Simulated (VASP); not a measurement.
# LuPb with PBE: from relaxation to properties, part 3 of 5

Aim: relax LuPb, then compute properties on the relaxed cell. The cell is invented: it takes the structure of a Materials Project entry for SbPb (space group 225 there), with some of its atoms replaced by other elements, volume scaled by an estimate. It may not be a known or stable phase.

VASP 6.6.1, plane waves and PAW; the level of theory is named at each step.

Still holding for the runs below: The data set Lu_3 holds the 4f electrons frozen in the core, so no f bands or f moments appear. This run has no spin polarisation. Its electron count is odd, so without a moment it is a metal by construction. The k-mesh is coarse for a metal.

So far. Step 5 (Single point with fields (PBE)): In this run the pressure is 0.03 GPa, small enough to go on; single stress components reach 0.03 GPa. Step 6 (Band structure (PBE)): There is no gap at this level.

The structure was built from a prototype and need not be the compound's stable phase.

## Step 7: Total and projected DOS (PBE)

Level of this step: PBE, 4f electrons in the core; plane waves and PAW (Pb_d, Lu_3); invented cell (VASP).

Here the states are counted by energy and projected on the atoms. The mesh is finer than in the run before.

INCAR reads:

```
SYSTEM = LuPb
PREC = Accurate
ENCUT = 400
EDIFF = 1E-06
NELM = 100
ISMEAR = -5
SIGMA = 0.2
LREAL = .FALSE.
ALGO = Normal
GGA = PE
LORBIT = 11
LWAVE = .FALSE.
LCHARG = .FALSE.
NEDOS = 2001
```

POSCAR reads:

```
LuPb
1.0
    0.0000000000      3.1009437238      3.1009437238
    3.1009437238      0.0000000000      3.1009437238
    3.1009437238      3.1009437238      0.0000000000
Pb Lu
1 1
Direct
    0.0000000000      0.0000000000      0.0000000000
    0.5000000000      0.5000000000      0.5000000000
```

KPOINTS reads:

```
Automatic mesh
0
Gamma
9 9 9
0 0 0
```

Potentials, in the order of the species: Pb_d and Lu_3 (PBE family, release 64).

Launch:

```bash
$ mpirun -np 1 vasp_std
```

Log:

```text
[... set-up lines as in an earlier step ...]
 entering main loop
       N       E                     dE             d eps       ncg     rms          rms(c)
DAV:   1     0.138580734231E+03    0.13858E+03   -0.97617E+03  1575   0.144E+03
DAV:   2    -0.105911455598E+01   -0.13964E+03   -0.13830E+03  1631   0.544E+02
DAV:   3    -0.831794527581E+01   -0.72588E+01   -0.71926E+01  1631   0.883E+01
DAV:   4    -0.849949522620E+01   -0.18155E+00   -0.17793E+00  1278   0.158E+01
DAV:   5    -0.851713460805E+01   -0.17639E-01   -0.17801E-01  1798   0.603E+00    0.174E+01
DAV:   6    -0.843570057196E+01    0.81434E-01   -0.15309E-01  1566   0.659E+00    0.104E+01
DAV:   7    -0.843466273325E+01    0.10378E-02   -0.20529E-01  1606   0.768E+00    0.699E-01
DAV:   8    -0.843228829751E+01    0.23744E-02   -0.27439E-02  1520   0.207E+00    0.241E-01
DAV:   9    -0.843222009465E+01    0.68203E-04   -0.13948E-03  1659   0.442E-01    0.384E-02
DAV:  10    -0.843224930459E+01   -0.29210E-04   -0.21758E-04  1622   0.180E-01    0.686E-02
DAV:  11    -0.843223757776E+01    0.11727E-04   -0.10464E-04  1718   0.144E-01    0.368E-02
DAV:  12    -0.843223678166E+01    0.79610E-06   -0.79476E-06  1441   0.317E-02
   1 F= -.84322368E+01 E0= -.84322368E+01  d E =0.000000E+00
 -----------------------------------------------------------------------------
|                                                                             |
|           W    W    AA    RRRRR   N    N  II  N    N   GGGG   !!!           |
|           W    W   A  A   R    R  NN   N  II  NN   N  G    G  !!!           |
|           W    W  A    A  R    R  N N  N  II  N N  N  G       !!!           |
|           W WW W  AAAAAA  RRRRR   N  N N  II  N  N N  G  GGG   !            |
|           WW  WW  A    A  R   R   N   NN  II  N   NN  G    G                |
|           W    W  A    A  R    R  N    N  II  N    N   GGGG   !!!           |
|                                                                             |
|     Tetrahedron method does not include variations of the Fermi             |
|     occupations, so forces and stress will be inaccurate. We suggest        |
|     using a different smearing scheme ISMEAR = 1 or 2 for metals in         |
|     relaxations.                                                            |
|                                                                             |
 -----------------------------------------------------------------------------
```

Wall time 11 s (1 MPI rank of Intel Xeon 6975P-C (Granite Rapids), shared host); peak memory 0.18 GiB.

OUTCAR, selected parts (step 7):

```text
   k-points           NKPTS =     35   k-points in BZ     NKDIM =     35   number of bands    NBANDS=     15

   NELECT =      23.0000    total number of electrons

 E-fermi :   4.4584

 k-point     1 :       0.0000    0.0000    0.0000
  band No.  band energies     occupation
    ...
      5     -11.6597      2.00000
      6     -11.5690      2.00000
      7     -11.5690      2.00000
      8     -11.5690      2.00000
      9      -5.0653      2.00000
     10       6.4300      0.00000
     11       6.4300      0.00000
     12       6.4300      0.00000
     13       7.2132      0.00000
     14       7.2133      0.00000
    ...

  Total        0.0517540      0.0517540      0.0517540     -0.0000000      0.0000000      0.0000000
  in kB        1.3904094      1.3904094      1.3904094     -0.0000000      0.0000000      0.0000000
  external PRESSURE =       1.3904094 kB  Pullay stress =       0.0000000 kB

 POSITION                                       TOTAL-FORCE (eV/Angst)
 -----------------------------------------------------------------------------------
      0.00000      0.00000      0.00000         0.000000      0.000000      0.000000
      3.10094      3.10094      3.10094         0.000000     -0.000000      0.000000
 -----------------------------------------------------------------------------------
    total drift:                               -0.000000      0.000000      0.000000

  FREE ENERGIE OF THE ION-ELECTRON SYSTEM (eV)
  ---------------------------------------------------
  free  energy   TOTEN  =        -8.4322367817 eV

  energy  without entropy=       -8.4322367817  energy(sigma->0) =       -8.43223678

[... 6 parts as in an earlier step ...]

[... 10 further parts left out ...]
```

With tetrahedra the forces and stress of a metal are not exact derivatives of the energy.

This step gave:

| Quantity | Value |
| --- | --- |
| irreducible k-points | 35 |
| free energy (TOTEN) | -8.432 eV |
| Fermi energy | 4.458 eV |
| pressure | 0.1390 GPa |
| DOS at the Fermi level, one point of the energy grid | 1.863 states/eV/cell |

The density of states has structure finer than the step of the table below, so its rows give means over 0.5 eV, whole bins alone (the curve runs from -12.0 to 2.48 eV). Peaks (eV: height): total -7.80: 7.86, -2.21: 1.96, -0.46: 5.57; Lu d -7.77: 0.297, -0.46: 1.72, -0.39: 1.60; Pb p -2.21: 0.431, -0.39: 1.44; Lu s -7.96: 0.0509, -3.62: 0.0721, -2.64: 0.234, -0.42: 0.0613; Pb s -7.80: 5.06.

States under -12.0 eV and over 2.5 eV are left out. Table of density of states by energy, zero at the Fermi level; means over each step; values in states/eV/cell:

```csv
energy (eV),total,Lu d,Pb p,Lu s,Pb s
-10.0,0,0,0,0,0
-9.5,0.0618,1.2e-5,9.1e-5,0.00667,0.0310
-9.0,0.346,7.6e-4,0.00119,0.0306,0.181
-8.5,0.709,0.00683,0.00281,0.0408,0.400
-8.0,2.93,0.0952,0.00360,0.0430,1.84
-7.5,0.103,0.00476,1.9e-5,2.6e-4,0.0670
-7.0,0,0,0,0,0
-6.5,0,0,0,0,0
-6.0,0,0,0,0,0
-5.5,0,0,0,0,0
-5.0,0,0,0,0,0
-4.5,0,0,0,0,0
-4.0,0,0,0,0,0
-3.5,0.269,0.0165,0.0518,0.0519,0.00370
-3.0,0.841,0.0591,0.167,0.145,0.0178
-2.5,1.41,0.108,0.294,0.190,0.0376
-2.0,0.966,0.0733,0.212,0.0819,0.0307
-1.5,0.839,0.0987,0.185,0.0392,0.0162
-1.0,1.50,0.257,0.339,0.0337,0.0123
-0.5,3.14,0.834,0.791,0.0445,0.00823
0.0,1.96,0.511,0.507,0.0222,0.00571
0.5,0.877,0.225,0.225,0.00608,0.00293
1.0,0.402,0.132,0.0761,0.00454,0.00114
1.5,0.544,0.218,0.0501,0.0168,0.00193
2.0,1.09,0.518,0.0553,0.0471,0.00618
```

The finer mesh and the other smearing move the Fermi level by -0.05 eV from the 6×6×6 run, one measure of the sampling error in the zero of the bands above. Of the states within 0.3 eV of the Fermi level, the largest shares in the PAW spheres are Lu d 26 % and Pb p 26 %. The rest lies in smaller channels or between the spheres.

## Step 8: Volume scan with PBE, volume scale 0.94

An equation of state needs energies on both sides of the minimum, all on one mesh and cutoff.

Changes to INCAR since step 7:

```diff
@@ -5,3 +5,3 @@
 NELM = 100
-ISMEAR = -5
+ISMEAR = 1
 SIGMA = 0.2
@@ -13,2 +13,2 @@
 LCHARG = .FALSE.
-NEDOS = 2001
+ISIF = 2
```

POSCAR reads:

```
LuPb
1.0
    0.0000000000      3.0376413957      3.0376413957
    3.0376413957      0.0000000000      3.0376413957
    3.0376413957      3.0376413957      0.0000000000
Pb Lu
1 1
Direct
    0.0000000000      0.0000000000      0.0000000000
    0.5000000000      0.5000000000      0.5000000000
```

KPOINTS reads:

```
Automatic mesh
0
Gamma
6 6 6
0 0 0
```

Launch:

```bash
$ mpirun -np 1 vasp_std
```

Log:

```text
[... set-up lines as in an earlier step ...]
 entering main loop
       N       E                     dE             d eps       ncg     rms          rms(c)
DAV:   1     0.142160293710E+03    0.14216E+03   -0.98419E+03   720   0.146E+03
DAV:   2    -0.117649673842E+01   -0.14334E+03   -0.14176E+03   741   0.568E+02
DAV:   3    -0.824873780333E+01   -0.70722E+01   -0.70183E+01   762   0.899E+01
DAV:   4    -0.845803292267E+01   -0.20930E+00   -0.20888E+00   614   0.156E+01
DAV:   5    -0.846917466208E+01   -0.11142E-01   -0.11141E-01   770   0.456E+00    0.187E+01
DAV:   6    -0.841035314774E+01    0.58822E-01   -0.10905E-01   726   0.646E+00    0.111E+01
DAV:   7    -0.841228328103E+01   -0.19301E-02   -0.16319E-01   752   0.747E+00    0.620E-01
DAV:   8    -0.841035316775E+01    0.19301E-02   -0.20144E-02   658   0.213E+00    0.219E-01
DAV:   9    -0.841033977593E+01    0.13392E-04   -0.90897E-04   768   0.370E-01    0.731E-02
DAV:  10    -0.841034231797E+01   -0.25420E-05   -0.23285E-04   747   0.167E-01    0.968E-02
DAV:  11    -0.841033955789E+01    0.27601E-05   -0.22121E-05   691   0.700E-02    0.401E-02
DAV:  12    -0.841033815667E+01    0.14012E-05   -0.13073E-05   699   0.450E-02    0.124E-03
DAV:  13    -0.841033829064E+01   -0.13397E-06   -0.48261E-07   366   0.978E-03
   1 F= -.84103383E+01 E0= -.84145235E+01  d E =0.125555E-01
```

Run time: 4.8 s. Hardware: 1 MPI rank; peak memory 0.15 GiB.

Parts of OUTCAR (step 8):

```text
   ENCUT  =  400.0 eV  29.40 Ry    5.42 a.u.   7.01  7.01  7.01*2*pi/ulx,y,z

   NELECT =      23.0000    total number of electrons

 E-fermi :   4.9723

 k-point     1 :       0.0000    0.0000    0.0000
  band No.  band energies     occupation
    ...
      5     -11.2683      2.00000
      6     -11.1646      2.00000
      7     -11.1646      2.00000
      8     -11.1646      2.00000
      9      -4.8703      2.00000
     10       6.9510     -0.00000
     11       6.9510     -0.00000
     12       6.9510     -0.00000
     13       7.8866     -0.00000
     14       7.8866     -0.00000
    ...

  Total        1.2714025      1.2714025      1.2714025      0.0000000      0.0000000      0.0000000
  in kB       36.3374232     36.3374232     36.3374232      0.0000000      0.0000000      0.0000000
  external PRESSURE =      36.3374232 kB  Pullay stress =       0.0000000 kB

 POSITION                                       TOTAL-FORCE (eV/Angst)
 -----------------------------------------------------------------------------------
      0.00000      0.00000      0.00000        -0.000000     -0.000000     -0.000000
      3.03764      3.03764      3.03764         0.000000      0.000000      0.000000
 -----------------------------------------------------------------------------------
    total drift:                                0.000000      0.000000      0.000000

  FREE ENERGIE OF THE ION-ELECTRON SYSTEM (eV)
  ---------------------------------------------------
  free  energy   TOTEN  =        -8.4103382906 eV

  energy  without entropy=       -8.4228938114  energy(sigma->0) =       -8.41452346

[... 4 parts as in an earlier step ...]

[... 12 further parts left out ...]
```

The scan keeps the cell's shape and the fractional positions fixed.

This step gave:

| Item | Value |
| --- | --- |
| SCF cycles | 13 |
| irreducible k-points | 16 |
| free energy (TOTEN) | -8.410 eV |
| energy at zero smearing | -8.415 eV |
| Fermi energy | 4.972 eV |
| pressure | 3.634 GPa |

The pressure here is 3.63 GPa.

## Step 9: Volume scan with PBE, volume scale 0.96

INCAR is that of step 8.

POSCAR reads:

```
LuPb
1.0
    0.0000000000      3.0590339414      3.0590339414
    3.0590339414      0.0000000000      3.0590339414
    3.0590339414      3.0590339414      0.0000000000
Pb Lu
1 1
Direct
    0.0000000000      0.0000000000      0.0000000000
    0.5000000000      0.5000000000      0.5000000000
```

KPOINTS is that of step 8.

Launch:

```bash
$ mpirun -np 1 vasp_std
```

Log:

```text
[... set-up lines as in an earlier step ...]
 entering main loop
       N       E                     dE             d eps       ncg     rms          rms(c)
DAV:   1     0.138852771906E+03    0.13885E+03   -0.98998E+03   720   0.144E+03
DAV:   2    -0.128727621797E+01   -0.14014E+03   -0.13858E+03   727   0.559E+02
DAV:   3    -0.831077086168E+01   -0.70235E+01   -0.69607E+01   769   0.894E+01
DAV:   4    -0.848594894639E+01   -0.17518E+00   -0.17566E+00   622   0.153E+01
DAV:   5    -0.849785958443E+01   -0.11911E-01   -0.11909E-01   754   0.432E+00    0.181E+01
DAV:   6    -0.843364120004E+01    0.64218E-01   -0.12110E-01   741   0.654E+00    0.108E+01
DAV:   7    -0.843467832302E+01   -0.10371E-02   -0.17199E-01   714   0.753E+00    0.620E-01
DAV:   8    -0.843272711238E+01    0.19512E-02   -0.22209E-02   708   0.214E+00    0.189E-01
DAV:   9    -0.843269840059E+01    0.28712E-04   -0.88810E-04   766   0.356E-01    0.756E-02
DAV:  10    -0.843271014926E+01   -0.11749E-04   -0.37827E-04   771   0.216E-01    0.131E-01
DAV:  11    -0.843269706757E+01    0.13082E-04   -0.75452E-05   720   0.118E-01    0.191E-02
DAV:  12    -0.843269760174E+01   -0.53417E-06   -0.97807E-06   703   0.396E-02
   1 F= -.84326976E+01 E0= -.84368599E+01  d E =0.124868E-01
```

Run time: 4.4 s. Hardware: 1 MPI rank; peak memory 0.15 GiB.

OUTCAR, selected parts (step 9):

```text
   ENCUT  =  400.0 eV  29.40 Ry    5.42 a.u.   7.05  7.05  7.05*2*pi/ulx,y,z

   NELECT =      23.0000    total number of electrons

 E-fermi :   4.8110

 k-point     1 :       0.0000    0.0000    0.0000
  band No.  band energies     occupation
    ...
      5     -11.4043      2.00000
      6     -11.3052      2.00000
      7     -11.3052      2.00000
      8     -11.3052      2.00000
      9      -4.9388      2.00000
     10       6.7730     -0.00000
     11       6.7730     -0.00000
     12       6.7730     -0.00000
     13       7.6515     -0.00000
     14       7.6515     -0.00000
    ...

  Total        0.8175564      0.8175564      0.8175564      0.0000000      0.0000000      0.0000000
  in kB       22.8794406     22.8794406     22.8794406      0.0000000      0.0000000      0.0000000
  external PRESSURE =      22.8794406 kB  Pullay stress =       0.0000000 kB

 POSITION                                       TOTAL-FORCE (eV/Angst)
 -----------------------------------------------------------------------------------
      0.00000      0.00000      0.00000        -0.000000     -0.000000     -0.000000
      3.05903      3.05903      3.05903         0.000000      0.000000      0.000000
 -----------------------------------------------------------------------------------
    total drift:                                0.000000      0.000000      0.000000

  FREE ENERGIE OF THE ION-ELECTRON SYSTEM (eV)
  ---------------------------------------------------
  free  energy   TOTEN  =        -8.4326976017 eV

  energy  without entropy=       -8.4451844134  energy(sigma->0) =       -8.43685987

[... 4 parts as in an earlier step ...]

[... 12 further parts left out ...]
```

This step gave:

```
SCF cycles              : 12
free energy (TOTEN)     : -8.433 eV
energy at zero smearing : -8.437 eV
Fermi energy            : 4.811 eV
pressure                : 2.288 GPa
```

The pressure falls from 3.63 to 2.29 GPa.

The run ends at a pressure of 2.29 GPa.

## Step 10: Volume scan with PBE, volume scale 0.98

INCAR is that of step 9.

POSCAR reads:

```
LuPb
1.0
    0.0000000000      3.0801313939      3.0801313939
    3.0801313939      0.0000000000      3.0801313939
    3.0801313939      3.0801313939      0.0000000000
Pb Lu
1 1
Direct
    0.0000000000      0.0000000000      0.0000000000
    0.5000000000      0.5000000000      0.5000000000
```

KPOINTS is that of step 9.

Launch:

```bash
$ mpirun -np 1 vasp_std
```

Log:

```text
[... set-up lines as in an earlier step ...]
 entering main loop
       N       E                     dE             d eps       ncg     rms          rms(c)
DAV:   1     0.138525961768E+03    0.13853E+03   -0.97669E+03   720   0.143E+03
DAV:   2    -0.127553670718E+01   -0.13980E+03   -0.13828E+03   727   0.556E+02
DAV:   3    -0.833268719617E+01   -0.70572E+01   -0.69454E+01   776   0.903E+01
DAV:   4    -0.850693950025E+01   -0.17425E+00   -0.17403E+00   578   0.155E+01
[...]
DAV:  11    -0.844555856407E+01    0.21566E-04   -0.12648E-04   708   0.161E-01    0.125E-02
DAV:  12    -0.844556013632E+01   -0.15722E-05   -0.14004E-05   693   0.413E-02    0.526E-03
DAV:  13    -0.844556009615E+01    0.40168E-07   -0.38329E-07   338   0.125E-02
   1 F= -.84455601E+01 E0= -.84496339E+01  d E =0.122213E-01
```

Run time: 4.8 s. Hardware: 1 MPI rank; peak memory 0.16 GiB.

Parts of OUTCAR (step 10):

```text
  Total        0.3957458      0.3957458      0.3957458      0.0000000      0.0000000     -0.0000000
  in kB       10.8489863     10.8489863     10.8489863      0.0000000      0.0000000     -0.0000000
  external PRESSURE =      10.8489863 kB  Pullay stress =       0.0000000 kB

 POSITION                                       TOTAL-FORCE (eV/Angst)
 -----------------------------------------------------------------------------------
      0.00000      0.00000      0.00000        -0.000000     -0.000000      0.000000
      3.08013      3.08013      3.08013         0.000000      0.000000     -0.000000
 -----------------------------------------------------------------------------------
    total drift:                                0.000000      0.000000      0.000000

  FREE ENERGIE OF THE ION-ELECTRON SYSTEM (eV)
  ---------------------------------------------------
  free  energy   TOTEN  =        -8.4455600962 eV

  energy  without entropy=       -8.4577814009  energy(sigma->0) =       -8.44963386

[... 1 part as in an earlier step ...]

[... 2 further parts left out ...]
[key lines of the parts left out:]
E-fermi :   4.6571
```

The pressure falls from 2.29 to 1.08 GPa.

The run ends at a pressure of 1.08 GPa.

## Step 11: Volume scan with PBE, volume scale 1

INCAR is that of step 10.

POSCAR reads:

```
LuPb
1.0
    0.0000000000      3.1009437238      3.1009437238
    3.1009437238      0.0000000000      3.1009437238
    3.1009437238      3.1009437238      0.0000000000
Pb Lu
1 1
Direct
    0.0000000000      0.0000000000      0.0000000000
    0.5000000000      0.5000000000      0.5000000000
```

KPOINTS is that of step 10.

Launch:

```bash
$ mpirun -np 1 vasp_std
```

Log:

```text
[... set-up lines as in an earlier step ...]
 entering main loop
       N       E                     dE             d eps       ncg     rms          rms(c)
[... 12 cycles as in an earlier step ...]
   1 F= -.84499325E+01 E0= -.84538612E+01  d E =0.117861E-01
```

Wall time 5.4 s (1 MPI rank); peak memory 0.17 GiB.

Parts of OUTCAR (step 11):

```text
[... 6 parts as in an earlier step ...]

[... 1 further part left out ...]
[key lines of the parts left out:]
E-fermi :   4.5099
```

The pressure falls from 1.08 to 0.03 GPa.

The run ends at a pressure of 0.03 GPa.

## Step 12: Volume scan with PBE, volume scale 1.02

INCAR is that of step 11.

POSCAR reads:

```
LuPb
1.0
    0.0000000000      3.1214803734      3.1214803734
    3.1214803734      0.0000000000      3.1214803734
    3.1214803734      3.1214803734      0.0000000000
Pb Lu
1 1
Direct
    0.0000000000      0.0000000000      0.0000000000
    0.5000000000      0.5000000000      0.5000000000
```

KPOINTS is that of step 11.

Launch:

```bash
$ mpirun -np 1 vasp_std
```

Log:

```text
[... set-up lines as in an earlier step ...]
 entering main loop
       N       E                     dE             d eps       ncg     rms          rms(c)
DAV:   1     0.139659705253E+03    0.13966E+03   -0.96886E+03   720   0.144E+03
DAV:   2    -0.907298216355E+00   -0.14057E+03   -0.13911E+03   748   0.531E+02
DAV:   3    -0.834192146011E+01   -0.74346E+01   -0.73609E+01   727   0.885E+01
DAV:   4    -0.852181931250E+01   -0.17990E+00   -0.17987E+00   596   0.164E+01
[...]
DAV:  11    -0.844672045862E+01   -0.53533E-06   -0.12343E-04   810   0.155E-01    0.462E-02
DAV:  12    -0.844671783093E+01    0.26277E-05   -0.14962E-05   627   0.461E-02    0.518E-03
DAV:  13    -0.844671785665E+01   -0.25724E-07   -0.13421E-06   436   0.138E-02
   1 F= -.84467179E+01 E0= -.84504586E+01  d E =0.112222E-01
```

It took 5.8 s on 1 MPI rank; peak memory 0.16 GiB.

Parts of OUTCAR (step 12):

```text
  Total       -0.3667509     -0.3667509     -0.3667509      0.0000000     -0.0000000     -0.0000000
  in kB       -9.6598404     -9.6598404     -9.6598404      0.0000000     -0.0000000     -0.0000000
  external PRESSURE =      -9.6598404 kB  Pullay stress =       0.0000000 kB

 POSITION                                       TOTAL-FORCE (eV/Angst)
 -----------------------------------------------------------------------------------
      0.00000      0.00000      0.00000        -0.000000      0.000000      0.000000
      3.12148      3.12148      3.12148         0.000000     -0.000000     -0.000000
 -----------------------------------------------------------------------------------
    total drift:                               -0.000000      0.000000      0.000000

  FREE ENERGIE OF THE ION-ELECTRON SYSTEM (eV)
  ---------------------------------------------------
  free  energy   TOTEN  =        -8.4467178567 eV

  energy  without entropy=       -8.4579400986  energy(sigma->0) =       -8.45045860

[... 1 part as in an earlier step ...]

[... 2 further parts left out ...]
[key lines of the parts left out:]
E-fermi :   4.3688
```

The pressure falls from 0.03 to -0.97 GPa.

The run ends at a pressure of -0.97 GPa.

[end of part 3 of 5]

[Lines on the potential files, build, host, timing and source positions are cut from VASP's logs without a mark.]

[Logs are printed without paths, hosts, clocks, repeated set-up lines and the standing remarks that a program may print on its own settings, such as how far it seeks lower states.]

[Hosts, paths, dates, database ids (printed as entryN), source tags and the programs' standing remarks are cut or masked in the printed files.]

[A measured line is paired with the nearest computed mode of its activity, which favours agreement.]

[In band tables of VASP the shares of atoms and orbitals are scaled to a sum of 1 inside the atoms' spheres.]
